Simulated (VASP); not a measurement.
OSZICAR of a VASP run on Mg3Sb2 (space group P-3m1):

OSZICAR:
```
       N       E                     dE             d eps       ncg     rms          rms(c)
DAV:   1     0.331230650007E+02    0.33123E+02   -0.37489E+03   432   0.651E+02
DAV:   2    -0.139229535518E+02   -0.47046E+02   -0.43575E+02   568   0.115E+02
DAV:   3    -0.167822187795E+02   -0.28593E+01   -0.28354E+01   560   0.302E+01
DAV:   4    -0.168212052404E+02   -0.38986E-01   -0.38971E-01   512   0.442E+00
DAV:   5    -0.168220073278E+02   -0.80209E-03   -0.80205E-03   576   0.676E-01    0.500E+00
DAV:   6    -0.162574739018E+02    0.56453E+00   -0.76262E-01   488   0.395E+00    0.304E+00
DAV:   7    -0.161290379271E+02    0.12844E+00   -0.37435E-01   520   0.285E+00    0.190E+00
DAV:   8    -0.161269113370E+02    0.21266E-02   -0.21240E-02   528   0.840E-01    0.824E-01
DAV:   9    -0.161241593155E+02    0.27520E-02   -0.13166E-02   448   0.561E-01    0.233E-01
DAV:  10    -0.161240166638E+02    0.14265E-03   -0.54966E-04   480   0.147E-01    0.632E-02
DAV:  11    -0.161240270049E+02   -0.10341E-04   -0.23793E-05   528   0.294E-02    0.288E-02
DAV:  12    -0.161240324637E+02   -0.54587E-05   -0.82206E-06   480   0.183E-02    0.397E-03
DAV:  13    -0.161240333796E+02   -0.91594E-06   -0.10232E-06   400   0.611E-03
   1 F= -.16124033E+02 E0= -.16123486E+02  d E =-.109380E-02  mag=    -0.0000    -0.0000    -0.0000
```

**Question.** Which electronic solver shows in the log?

**Answer.** It is blocked Davidson (ALGO = Normal, or the opening steps of other solvers). The INCAR had ALGO = Normal.

**Question.** How was spin treated?

**Answer.** With non-collinear spinors: mag has three components.

**Question.** Can the final energy be trusted as converged?

**Answer.** The calculation finished and met its thresholds. It stopped with EDIFF = 1E-6, NELM = 100 (PBEsol GGA with spin-orbit coupling, plane waves, VASP's PBE PAW potentials (set 64)).

The structure is a typed Mg3Sb2 crystal (P-3m1). The cell was not relaxed at this level. The run is one of a series of settings (GGA_COMPAT = .FALSE., LNONCOLLINEAR = .TRUE., LSORBIT = .TRUE., MAGMOM = 0.0 0.0 0.0 0.0 0.0 0.0 0.0 0.0 0.0 0.0 0.0 0.0 0.0 0.0 0.0, program vasp_ncl against the base run), some of them coarse on purpose.
